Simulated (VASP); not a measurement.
# LaSb (P6_3/mmc) in VASP: further runs, part 2 of 2

VASP 6.6.1.

### Step 4. Single point, PBEsol (43.24 Å³/atom)

This run uses another cell than the first one, of 43.24 Å³/atom.

Input file INCAR:

```
ALGO = Normal ; EDIFF = 1E-6
ENCUT = 520 ; GGA = PS
ISIF = 2 ; ISMEAR = 0
LASPH = True ; LCHARG = False
LREAL = False ; LWAVE = False
NBANDS = 24 ; NELM = 80
PREC = Accurate ; SIGMA = 0.05
```

Input file KPOINTS:

```
k-points
0
Gamma
  8 8 4
```

Input file POSCAR:

```
LaSb
1.0
    5.5613449722      0.0000000000      0.0000000000
   -2.7806724861      4.8162660251      0.0000000000
    0.0000000000      0.0000000000      6.4568756159
La Sb
2 2
Direct
    0.6666666667      0.3333333333      0.0626000000
    0.3333333333      0.6666666667      0.5626000000
    0.6666666667      0.3333333333      0.5626000000
    0.3333333333      0.6666666667      0.0626000000
```

Potentials or basis: VASP PAW PBE potentials, release 64 (La, Sb).

Run with:

```bash
cat potpaw_PBE.64/La/POTCAR potpaw_PBE.64/Sb/POTCAR > POTCAR
mpirun -np 1 vasp_std > vasp.out
```

OUTCAR:

```text
EDIFF = 1E-6
   ENCUT = 520
   GGA = PS
   ISIF = 2
   ISMEAR = 0
   LASPH = True
   LREAL = False
   NELM = 80
   PREC = Accurate

 ion  position               nearest neighbor table
   1  0.667  0.333  0.063-   4 3.21   4 3.21   4 3.21   3 3.23   3 3.23
   2  0.333  0.667  0.563-   3 3.21   3 3.21   3 3.21   4 3.23   4 3.23
   3  0.667  0.333  0.563-   2 3.21   2 3.21   2 3.21   1 3.23   1 3.23
   4  0.333  0.667  0.063-   1 3.21   1 3.21   1 3.21   2 3.23   2 3.23

  LATTYP: Found a hexagonal cell.
 ALAT       =     5.5613449722
 C/A-ratio  =     1.1610277097

  Lattice vectors:

 A1 = (   5.5613449722,   0.0000000000,   0.0000000000)
 A2 = (  -2.7806724861,   4.8162660251,   0.0000000000)
 A3 = (   0.0000000000,   0.0000000000,   6.4568756159)

Analysis of symmetry for initial positions (statically):
=====================================================================
 Subroutine PRICEL returns:
 Original cell was already a primitive cell.

 Routine SETGRP: Setting up the symmetry group for a
 hexagonal supercell.

 Subroutine GETGRP returns: Found 24 space group operations
 (whereof  6 operations were pure point group operations)
 out of a pool of 24 trial point group operations.

The static configuration has the point symmetry C_3v.
 The point group associated with its full space group is D_6h.

Analysis of symmetry for dynamics (positions and initial velocities):
=====================================================================
 Subroutine PRICEL returns:
 Original cell was already a primitive cell.

 Routine SETGRP: Setting up the symmetry group for a
 hexagonal supercell.

 Subroutine GETGRP returns: Found 24 space group operations
 (whereof  6 operations were pure point group operations)
 out of a pool of 24 trial point group operations.
[... 122 lines left out ...]
   EFERMI_NEDOS =   21; number of points for ismear=-14 and -15
   IALGO  =     38    algorithm
   IMIX   =      4    mixing-type and parameters
     AMIX     =   0.40;   BMIX     =  1.00
     AMIX_MAG =   1.60;   BMIX_MAG =  1.00
  volume/ion in A,a.u.               =      43.24       291.78
  Fermi-wavevector in a.u.,A,eV,Ry     =   0.932869  1.762866 11.840392  0.870244
  Thomas-Fermi vector in A             =   2.059511
   LORBIT       =      0    0 simple, 1 ext, 2 COOP (PROOUT), +10 PAW based schemes
   GGA     = PS    functional components
   LHFCALC =     F    Hartree Fock is set to
   AEXX    =    0.0000 exact exchange contribution
   IVDW    =     0    specifies the selected vdW correction
   LEPSILON=     F    determine dielectric tensor
   LRPA    =     F    only Hartree local field effects (RPA)
 non-spin polarized calculation
 Gauss-broadening in eV      SIGMA  =   0.05
  energy-cutoff  :      520.00
  volume of cell :      172.95
 maximum number of plane-waves:      4680
 NGX is ok and might be reduce to    42
   NGX = 21   NGY = 21   NGZ = 25

 number of electron      31.9999997 magnetization

 Free energy of the ion-electron system (eV)
  ---------------------------------------------------
  ext. energy  EPLUGINS =         0.00000000
  ---------------------------------------------------
  free energy    TOTEN  =       -23.57452015 eV

  energy without entropy =      -23.57410216  energy(sigma->0) =      -23.57431116

 E-fermi :   4.6130     XC(G=0):  -8.3058

 val. band max:        4.4935501512   @ k =   0.1250   0.0000   0.0000
 cond. band min:       4.6472000606   @ k =   0.3750   0.2500   0.0000
 fundamental gap:      0.1536499094
 Fermi energy:         4.6130099940

 k-point     1 :       0.0000    0.0000    0.0000
  band No.  band energies     occupation
      1     -28.3304      2.00000
      2     -28.3096      2.00000
      3     -12.1056      2.00000
      4     -12.0667      2.00000
      5     -12.0667      2.00000
      6     -11.9874      2.00000
[... 637 lines left out ...]
     23       6.3869      0.00000
     24       6.3875      0.00000

 [... further k-points ...]

------------------------ aborting loop because EDIFF is reached ----------------------------------------

  FORCE on cell =-STRESS in cart. coord.  units (eV):
  Direction    XX          YY          ZZ          XY          YZ          ZX
  --------------------------------------------------------------------------------------
  -------------------------------------------------------------------------------------
  Total       -1.5764274     -1.5764274     -1.5589389     -0.0000000     -0.0000000     -0.0000000
  in kB      -14.6040001    -14.6040001    -14.4419874     -0.0000000     -0.0000000     -0.0000000
  external PRESSURE =     -14.5499959 kB  Pullay stress =       0.0000000 kB

 VOLUME and BASIS-vectors are now :
 -----------------------------------------------------------------------------
  energy-cutoff  :      520.00
  volume of cell :      172.95
      direct lattice vectors                 reciprocal lattice vectors
     5.561344972  0.000000000  0.000000000     0.179812618  0.103814864  0.000000000
    -2.780672486  4.816266025  0.000000000     0.000000000  0.207629727  0.000000000
     0.000000000  0.000000000  6.456875616     0.000000000  0.000000000  0.154873666

 POSITION                                       TOTAL-FORCE (eV/Angst)
 -----------------------------------------------------------------------------------
      2.78067      1.60542      0.40420         0.000000      0.000000      0.000000
     -0.00000      3.21084      3.63264        -0.000000     -0.000000      0.000000
      2.78067      1.60542      3.63264         0.000000     -0.000000     -0.000000
     -0.00000      3.21084      0.40420        -0.000000     -0.000000     -0.000000
 -----------------------------------------------------------------------------------
    total drift:                                0.000000     -0.000000      0.000005

  FREE ENERGIE OF THE ION-ELECTRON SYSTEM (eV)
  ---------------------------------------------------
  free  energy   TOTEN  =       -23.5745201512 eV

  energy  without entropy=      -23.5741021595  energy(sigma->0) =      -23.57431116
```

OSZICAR:

```text
N       E                     dE             d eps       ncg     rms          rms(c)
DAV:   1     0.348692451307E+03    0.34869E+03   -0.11057E+04  1440   0.148E+03
DAV:   2     0.360237553627E+02   -0.31267E+03   -0.30385E+03  2256   0.278E+02
DAV:   3    -0.204458632350E+02   -0.56470E+02   -0.55840E+02  2056   0.154E+02
DAV:   4    -0.238318913280E+02   -0.33860E+01   -0.33569E+01  2800   0.344E+01
DAV:   5    -0.241310312272E+02   -0.29914E+00   -0.29866E+00  2328   0.102E+01    0.509E+00
DAV:   6    -0.236983179816E+02    0.43271E+00   -0.17353E+00  2616   0.703E+00    0.299E+00
DAV:   7    -0.235678385495E+02    0.13048E+00   -0.50607E-01  2328   0.381E+00    0.114E+00
DAV:   8    -0.235712391576E+02   -0.34006E-02   -0.77887E-02  2824   0.248E+00    0.272E-01
DAV:   9    -0.235731394528E+02   -0.19003E-02   -0.52419E-03  2536   0.479E-01    0.120E-01
DAV:  10    -0.235742484913E+02   -0.11090E-02   -0.22760E-03  2728   0.312E-01    0.587E-02
DAV:  11    -0.235744853893E+02   -0.23690E-03   -0.81364E-04  2432   0.142E-01    0.181E-02
DAV:  12    -0.235745084582E+02   -0.23069E-04   -0.16657E-04  2848   0.789E-02    0.165E-02
DAV:  13    -0.235745170487E+02   -0.85905E-05   -0.38144E-05  2560   0.357E-02    0.873E-03
DAV:  14    -0.235745189574E+02   -0.19087E-05   -0.19189E-05  2856   0.231E-02    0.493E-03
DAV:  15    -0.235745201347E+02   -0.11773E-05   -0.64534E-06  2752   0.116E-02    0.230E-03
DAV:  16    -0.235745201512E+02   -0.16580E-07   -0.83612E-07  1528   0.753E-03
   1 F= -.23574520E+02 E0= -.23574311E+02  d E =-.417992E-03
```

stdout:

```text
POSCAR found type information on POSCAR LaSb
 POSCAR found :  2 types and       4 ions
 scaLAPACK will be used
 -----------------------------------------------------------------------------
|                                                                             |
|                                                                             |
|     You enforced a specific xc type in the INCAR file but a different       |
|     I HOPE YOU KNOW WHAT YOU ARE DOING!                                     |
|                                                                             |
 -----------------------------------------------------------------------------

 LDA part: xc-table for (Slater+PW92), standard interpolation
 POSCAR, INCAR and KPOINTS ok, starting setup
 FFT: planning ... GRIDC
 FFT: planning ... GRID_SOFT
 FFT: planning ... GRID
 WAVECAR not read
 entering main loop
```

It took 2.1 min on 1 thread of Intel Xeon 8259CL, shared host; peak memory 0.37 GiB.

What came out:

```yaml
Free_energy: -23.5745 eV
Pressure: -1.5 GPa
Band_gap_on_the_k_mesh: zero (bands 16 and 17 overlap by 0.07 eV)
```

Caveat: semilocal functionals underestimate gaps, and a narrow one can read as zero; the PAW data sets were made with another functional, which shifts forces and pressure a little; spin-orbit coupling is left out, which moves the levels of the heavy elements.

### Step 5. Relaxation of shape and atoms at fixed volume, PBEsol (39.91 Å³/atom)

This run uses another cell than the first one, of 39.91 Å³/atom.

Input file INCAR:

```
SYSTEM = LaSb
PREC = Accurate
ENCUT = 600
EDIFF = 1E-6
ISMEAR = 0
SIGMA = 0.05
LREAL = .FALSE.
LASPH = .TRUE.
NELM = 80
ALGO = Normal
ISIF = 4
LWAVE = .FALSE.
LCHARG = .FALSE.
GGA = PS
IBRION = 2
NSW = 60
EDIFFG = -0.01
```

Input file KPOINTS:

```
Automatic mesh
0
G
  8 8 4
  0 0 0
```

Input file POSCAR:

```
LaSb
1.0
    5.4033967131      0.0000000000      0.0000000000
   -2.7016983565      4.6794788203      0.0000000000
    0.0000000000      0.0000000000      6.3137339310
La Sb
2 2
Direct
    0.6666666667      0.3333333333      0.0626000000
    0.3333333333      0.6666666667      0.5626000000
    0.6666666667      0.3333333333      0.5626000000
    0.3333333333      0.6666666667      0.0626000000
```

Run with:

```bash
cat potpaw_PBE.64/La/POTCAR potpaw_PBE.64/Sb/POTCAR > POTCAR
mpirun -np 1 vasp_std > vasp.out
```

Wall time 3.9 min (1 thread of Intel Xeon 8259CL, shared host); peak memory 0.45 GiB.

The run converged. Its results:

| Quantity | Value |
| --- | --- |
| Free energy | -23.5621 eV |
| Energy gained by relaxing | 0.1 meV/atom |
| Ionic steps | 3 |
| Pressure after relaxing | 2.0 GPa |
| Band gap on the k mesh | zero (bands 16 and 17 overlap by 0.25 eV) |

Step by step:
```
step  energy change (eV)  largest force (eV/Å)  pressure (GPa)  volume (Å³)
   1              0.0000                0.0000            2.00       159.64
   2             -0.0003                0.0000            1.97       159.64
   3             -0.0004                0.0000            1.98       159.64
```

Final structure:
```
La Sb
1.0
     5.39800    0.00000    0.00000
    -2.69900    4.67480    0.00000
     0.00000    0.00000    6.32637
La Sb
2 2
Direct
  0.66667 0.33333 0.06260
  0.33333 0.66667 0.56260
  0.66667 0.33333 0.56260
  0.33333 0.66667 0.06260
```

Levels at points of the mesh, in eV from the Fermi level:
```csv
k point,band 14,band 15,band 16,band 17,band 18,band 19
"(0.00, 0.00, 0.00)",-1.59,-1.14,0.25,0.82,0.82,1.38
"(0.50, 0.00, 0.00)",-1.00,-0.97,-0.43,0.43,1.19,1.37
"(0.00, 0.00, 0.50)",-1.81,-1.81,-1.81,1.81,1.81,1.90
"(0.50, 0.00, 0.50)",-1.45,-1.10,-1.10,1.51,1.51,1.88
```

Caveat: semilocal functionals underestimate gaps, and a narrow one can read as zero; the PAW data sets were made with another functional, which shifts forces and pressure a little; spin-orbit coupling is left out, which moves the levels of the heavy elements.

### Step 6. Overview

| task | cell | cutoff (eV) | gap on the mesh (eV) | pressure (GPa) |
| --- | --- | --- | --- | --- |
| single point | a = 5.477, b = 5.477, c = 6.400 Å, angles 90.0, 90.0, 120.0°, 4 atoms | 520 | none | 0.1 |
| single point | a = 5.522, b = 5.522, c = 6.424 Å, angles 90.0, 90.0, 120.0°, 4 atoms | 520 | none | -0.7 |
| single point | a = 5.561, b = 5.561, c = 6.457 Å, angles 90.0, 90.0, 120.0°, 4 atoms | 520 | none | -1.5 |
| relaxation of shape and atoms at fixed volume | relaxed from a = 5.403, b = 5.403, c = 6.314 Å, angles 90.0, 90.0, 120.0°, 4 atoms | 600 | none | 2.0 |

Alike in all rows: level PBEsol; potentials or basis VASP PAW PBE potentials, release 64 (La, Sb); no spin polarisation; k mesh 8 × 8 × 4; smearing gaussian 0.05 eV.

Caveats: semilocal functionals underestimate gaps, and a narrow one can read as zero; the PAW data sets were made with another functional, which shifts forces and pressure a little; spin-orbit coupling is left out, which moves the levels of the heavy elements.

Total energies depend on the potentials used, so only differences within one code and one set of settings carry meaning.

The gap in the log of VASP goes by the Fermi energy; the results here count the filled bands.